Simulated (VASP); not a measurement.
Calculation: PBE GGA, VASP's PBE PAW potentials (set 64) (plane waves; VASP).

VASP input:

### INCAR
```
! general
SYSTEM =ZrS2
PREC   =Accurate
ENCUT  =400   ! plane-wave cut-off (eV)
LREAL  =.FALSE.
LASPH  =.TRUE.   ! aspherical one-centre terms

! electronic loop
EDIFF  =1E-6   ! SCF stop (eV)
NELM   =100
ALGO   =Normal   ! blocked Davidson
LMAXMIX=4   ! l cut-off of mixed one-centre charges

! smearing
ISMEAR =0
SIGMA  =0.05

! functional
GGA    =PE

! ions
ISIF   =2   ! forces and stress, cell fixed

! output
LWAVE  =.FALSE.
LCHARG =.FALSE.
```

### KPOINTS
```
Automatic
0
M
 6 6 4
0 0 0
```

### POSCAR
```
ZrS2
1
    1.8666000000    -3.2330460000     0.0000000000
    1.8666000000     3.2330460000     0.0000000000
    0.0000000000     0.0000000000     5.9364000000
Zr S
1 2
Direct
  0.0000000000   0.0000000000   0.0000000000
  0.3333330000   0.6666670000   0.2500000000
  0.6666670000   0.3333330000   0.7500000000
```

POTCAR, in this order: Zr_sv S (PBE.64 set). Program: vasp_std.

Output of the run:

### OSZICAR
```
       N       E                     dE             d eps       ncg     rms          rms(c)
DAV:   1     0.150140812758E+03    0.15014E+03   -0.10540E+04  1344   0.113E+03
DAV:   2    -0.155805669627E+02   -0.16572E+03   -0.16325E+03  1808   0.282E+02
DAV:   3    -0.235210649766E+02   -0.79405E+01   -0.79299E+01  2360   0.599E+01
DAV:   4    -0.236848105267E+02   -0.16375E+00   -0.16372E+00  1928   0.751E+00
DAV:   5    -0.236883563620E+02   -0.35458E-02   -0.35458E-02  2152   0.933E-01    0.147E+01
DAV:   6    -0.214145510880E+02    0.22738E+01   -0.10179E+01  1584   0.169E+01    0.768E+00
DAV:   7    -0.213664166854E+02    0.48134E-01   -0.62301E-01  2072   0.482E+00    0.365E+00
DAV:   8    -0.213671529985E+02   -0.73631E-03   -0.96502E-02  1960   0.209E+00    0.683E-01
DAV:   9    -0.213686421917E+02   -0.14892E-02   -0.11428E-02  1936   0.754E-01    0.472E-01
DAV:  10    -0.213689594643E+02   -0.31727E-03   -0.15797E-03  1904   0.299E-01    0.154E-01
DAV:  11    -0.213689669154E+02   -0.74511E-05   -0.18136E-04  1720   0.790E-02    0.543E-02
DAV:  12    -0.213689941593E+02   -0.27244E-04   -0.69378E-05  1928   0.555E-02    0.275E-02
DAV:  13    -0.213689947133E+02   -0.55394E-06   -0.27161E-06  1568   0.106E-02
   1 F= -.21368995E+02 E0= -.21368995E+02  d E =-.170421E-22
```

File OUTCAR:
```
------------------------ aborting loop because EDIFF is reached ----------------------------------------
  FORCE on cell =-STRESS in cart. coord.  units (eV):
  Direction    XX          YY          ZZ          XY          YZ          ZX
  --------------------------------------------------------------------------------------
  Total       -1.8667497     -1.8667496     -1.2898734      0.0000000      0.0000000     -0.0000000
  in kB      -41.7426836    -41.7426826    -28.8430633      0.0000000      0.0000000     -0.0000000
  external PRESSURE =     -37.4428098 kB  Pullay stress =       0.0000000 kB
  volume of cell :       71.65
      direct lattice vectors                 reciprocal lattice vectors
     1.866600000 -3.233046000  0.000000000     0.267866710 -0.154652919  0.000000000
     1.866600000  3.233046000  0.000000000     0.267866710  0.154652919  0.000000000
     0.000000000  0.000000000  5.936400000     0.000000000  0.000000000  0.168452261
 POSITION                                       TOTAL-FORCE (eV/Angst)
 -----------------------------------------------------------------------------------
      0.00000      0.00000      0.00000        -0.000000      0.000000      0.000000
      1.86660      1.07768      1.48410         0.000000      0.000000     -0.658323
      1.86660     -1.07768      4.45230         0.000000     -0.000000      0.658323
 -----------------------------------------------------------------------------------
    total drift:                               -0.000000     -0.000000      0.000000
  FREE ENERGIE OF THE ION-ELECTRON SYSTEM (eV)
  ---------------------------------------------------
  free  energy   TOTEN  =       -21.3689947133 eV

  energy  without entropy=      -21.3689947133  energy(sigma->0) =      -21.36899471
```
(Selected blocks of OUTCAR.)

File OUTCAR:
```
 val. band max:        4.0484606057   @ k =  -0.0833  -0.0000   0.1250

 cond. band min:       5.1474501153   @ k =  -0.4167   0.0000   0.3750


 Fermi energy:         4.3825675589

 k-point     1 :       0.0833    0.0833    0.1250
  band No.  band energies     occupation
      1     -45.0276      2.00000
      2     -23.0391      2.00000
      3     -22.9599      2.00000
      4     -22.9299      2.00000
      5      -8.0953      2.00000
      6      -7.0537      2.00000
      7       0.3140      2.00000
      8       1.4005      2.00000
      9       1.6623      2.00000
     10       2.9741      2.00000
     11       3.5035      2.00000
     12       4.0315      2.00000
     13       5.9703      0.00000
     14       5.9848      0.00000
     15       6.7219      0.00000
     16       8.5296      0.00000

 k-point     2 :       0.2500    0.0833    0.1250
  band No.  band energies     occupation
      1     -45.0209      2.00000
      2     -23.0524      2.00000
      3     -23.0182      2.00000
      4     -22.9552      2.00000
      5      -7.5981      2.00000
      6      -7.1525      2.00000
      7       1.0223      2.00000
      8       1.0788      2.00000
      9       1.5149      2.00000
     10       1.9903      2.00000
     11       2.7700      2.00000
     12       3.2923      2.00000
     13       5.7035      0.00000
     14       6.6579      0.00000
     15       7.2537      0.00000
     16       8.8009      0.00000

 k-point     3 :      -0.0833    0.3333    0.1250
  band No.  band energies     occupation
      1     -45.0209      2.00000
      2     -23.0524      2.00000
      3     -23.0182      2.00000
      4     -22.9552      2.00000
      5      -7.6451      2.00000
      6      -7.0922      2.00000
      7       0.6774      2.00000
      8       1.2351      2.00000
      9       1.5645      2.00000
     10       1.8451      2.00000
     11       2.9243      2.00000
     12       3.6359      2.00000
     13       5.6169      0.00000
...
```

The compound is ZrS2 in the 1T layered structure. The cell was not relaxed at this level. The run is one of a series of settings (KPOINTS 6×6×4 Monkhorst-Pack mesh against the base run), some of them coarse on purpose.
